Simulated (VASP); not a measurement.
An input for the unnamed code (written as the equivalent of a VASP run, and not itself run):

Unnamed-code input:
```yaml
crystal:
  lattice:
    - [1.7151558, -2.9707373, 0.0000000]
    - [1.7151558, 2.9707373, 0.0000000]
    - [0.0000000, 0.0000000, 5.9108559]
  atoms:
    - { symbol: Ti, position: [0.0000000, 0.0000000, 0.0000000] }
    - { symbol: S, position: [0.3333330, 0.6666670, 0.2370564] }
    - { symbol: S, position: [0.6666670, 0.3333330, 0.7629436] }
kpoints:
  mp_grid: { grid: [7, 7, 4] }
hamiltonian:
  xc: r2scan
  pseudopotentials: { kind: paw }
scf:
  occupations: { method: gaussian, width: 0.05 }
  max_iter: 100
relax:
  max_steps: 60
  f_tol: 0.02
  cell: {}
output: { forces: true, stress: true, eigenvalues: true }
```

### Question
Translate this input to VASP (INCAR, KPOINTS, POSCAR, choice of POTCAR).

### Answer
This is not unique; one that fits is 
INCAR:
```
ALGO=Normal
EDIFF=1E-6
EDIFFG=-0.02
ENCUT=400
IBRION=2
ISIF=3
ISMEAR=0
LASPH=.TRUE.
LCHARG=.FALSE.
LMAXMIX=4
LMIXTAU=.TRUE.
LREAL=.FALSE.
LWAVE=.FALSE.
METAGGA=R2SCAN
NELM=100
NSW=60
PREC=Accurate
SIGMA=0.05
SYSTEM=TiS2
```

### KPOINTS
```
Automatic mesh
0
Gamma
7 7 4
0 0 0
```

**POSCAR**
```
TiS2
1.0
  1.7151557878  -2.9707373458   0.0000000000
  1.7151557878   2.9707373458   0.0000000000
  0.0000000000   0.0000000000   5.9108558797
Ti S
1 2
Cartesian
  0.0000000000   0.0000000000   0.0000000000
  1.7151557878   0.9902477624   1.4012063872
  1.7151557878  -0.9902477624   4.5096494925
```

POTCAR, in this order: Ti_sv S (PBE.64 set). Program: vasp_std.

What does not carry over: each code has its own PAW files, so the cut-off isn't converted (ENCUT is set for VASP's; basis.ecutwfc is left out, and the unnamed code then takes the one that its files recommend); the unnamed code stops its SCF on the density residual and VASP on the energy change (EDIFF).

The compound is TiS2 in the 1T layered structure. This run relaxes it. Symmetry was kept, so distortions that lower it aren't found. The start is the result of an earlier pass.
